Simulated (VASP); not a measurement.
A convergence study with VASP on MgH$_{2}$ (rutile): one setting is varied, all else stays as given below, so the limit is that of these other settings. The cell's lengths are 1 % over those of the tabulated start and one atom is moved, so it is off equilibrium.

```
MgH2
1.0
    4.56520     0.00000     0.00000
    0.00000     4.56520     0.00000
    0.00000     0.00000     3.05020
Mg H
2 4
Direct
  0.00000   0.00000   0.00000
  0.50000   0.50000   0.50000
  0.30400   0.30400   0.00000
  0.80400   0.19600   0.50000
  0.19600   0.80400   0.50000
  0.70927   0.69600   0.00000
```

All values below come from PBE GGA, VASP's PBE PAW potentials (set 64) (plane waves; VASP). The tightest run used: 1000 eV cut-off, 6×6×8 Γ-centred mesh, Gaussian smearing of 0.050 eV, potentials Mg H.

Gaps are read on the run's mesh, which can miss a band edge.

Question: The settings run are ENCUT = 150; ENCUT = 200; ENCUT = 250; ENCUT = 300; ENCUT = 350; ENCUT = 400; ENCUT = 450; ENCUT = 500; ENCUT = 550; ENCUT = 600; ENCUT = 650; ENCUT = 700; ENCUT = 750; ENCUT = 800; ENCUT = 850; ENCUT = 1000. From which on does the stress (every component) stay within 0.2 GPa of the tightest run?

Answer: From ENCUT = 500 on: it is off by 0.14 there and by no more than 0.2 in any finer run, while ENCUT = 450 is off by 0.28.
```
setting       E (eV/atom)  pressure (GPa)  largest force (eV/Å)  gap on the mesh (eV)  plane waves  difference judged (GPa)
------------  -----------  --------------  --------------------  --------------------  -----------  -----------------------
ENCUT = 150       -2.8856           -7.09                 0.270                 3.548          272                     5.40
ENCUT = 200       -2.9017           -5.29                 0.263                 3.625          422                     3.51
ENCUT = 250       -2.9179           -4.14                 0.266                 3.639          592                     2.35
ENCUT = 300       -2.9298           -3.23                 0.271                 3.678          768                     1.42
ENCUT = 350       -2.9342           -2.67                 0.271                 3.687          970                     0.85
ENCUT = 400       -2.9368           -2.32                 0.271                 3.690         1202                     0.50
ENCUT = 450       -2.9381           -2.10                 0.271                 3.693         1411                     0.28
ENCUT = 500       -2.9386           -1.97                 0.270                 3.693         1632                     0.14
ENCUT = 550       -2.9388           -1.89                 0.270                 3.694         1887                     0.07
ENCUT = 600       -2.9390           -1.85                 0.270                 3.694         2140                     0.03
ENCUT = 650       -2.9391           -1.83                 0.270                 3.694         2425                     0.00
ENCUT = 700       -2.9391           -1.82                 0.270                 3.694         2708                     0.00
ENCUT = 750       -2.9391           -1.82                 0.270                 3.694         2992                     0.01
ENCUT = 800       -2.9391           -1.82                 0.270                 3.694         3307                     0.00
ENCUT = 850       -2.9391           -1.82                 0.270                 3.694         3606                     0.00
ENCUT = 1000      -2.9391           -1.82                 0.270                 3.694         4596                     0.00
```

Left out are rungs that failed or repeat a setting and relaxations that didn't move; long series are thinned to 24 rows.

The compound is MgH2 in the rutile structure. The cell was not relaxed at this level, it is distorted from the ideal structure.
